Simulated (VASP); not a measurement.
Computed with PBE GGA, VASP's PBE PAW potentials (set 64) (plane waves; VASP).

The input files of a VASP run:

File KPOINTS:
```
Automatic mesh
0
Gamma
6 6 4
0 0 0
```

### INCAR
```
# general
SYSTEM  = ZrS2
PREC    = Accurate
ENCUT   = 480
LREAL   = .False.
LASPH   = .True.

# electronic loop
EDIFF   = 1E-7
NELM    = 100
ALGO    = Normal
LMAXMIX = 4

# smearing
ISMEAR  = 0
SIGMA   = 0.05

# functional
GGA     = PE

# ions
ISIF    = 2

# output
LWAVE   = .False.
LCHARG  = .False.
```

File POSCAR:
```
ZrS2
1
    1.8431586764    -3.1924444965    -0.0000000000
    1.8431586764     3.1924444965     0.0000000000
   -0.0000000000     0.0000000000     6.3408382011
Zr S
1 2
Direct
  1.0000000000   1.0000000000   0.0000000000
  0.3333330000   0.6666670000   0.2283806171
  0.6549205154   0.3450794846   0.7716193829
```

POTCAR, in this order: Zr_sv S (PBE.64 set). Program: vasp_std.

Without a dispersion term in the relaxation, distances and binding between the weakly bound layers, chains or molecules are unreliable, and so is what depends on them.

Q: Estimate the energy per atom (σ→0), largest force, band gap (on the k-mesh).

A: 
```
Quantity                          Result
------------------------  --------------
energy per atom (σ→0)     -7140 meV/atom
band gap (on the k-mesh)         1.07 eV
largest force                 0.282 eV/Å
```

OSZICAR:
```
...
DAV:  10    -0.214189689053E+02   -0.27196E-03   -0.16657E-03  2064   0.302E-01    0.148E-01
DAV:  11    -0.214189927752E+02   -0.23870E-04   -0.14403E-04  2016   0.810E-02    0.508E-02
DAV:  12    -0.214190282308E+02   -0.35456E-04   -0.66973E-05  1856   0.567E-02    0.296E-02
DAV:  13    -0.214190291885E+02   -0.95769E-06   -0.17058E-06  2312   0.825E-03    0.147E-02
DAV:  14    -0.214190305051E+02   -0.13166E-05   -0.30757E-06  2016   0.119E-02    0.205E-03
DAV:  15    -0.214190306131E+02   -0.10804E-06   -0.15499E-07  1688   0.252E-03    0.109E-03
DAV:  16    -0.214190306753E+02   -0.62162E-07   -0.14014E-08  1320   0.785E-04
   1 F= -.21419031E+02 E0= -.21419031E+02  d E =-.819303E-18
```

The compound is ZrS2 in the 1T layered structure. This cell was strained or had an atom moved on purpose.
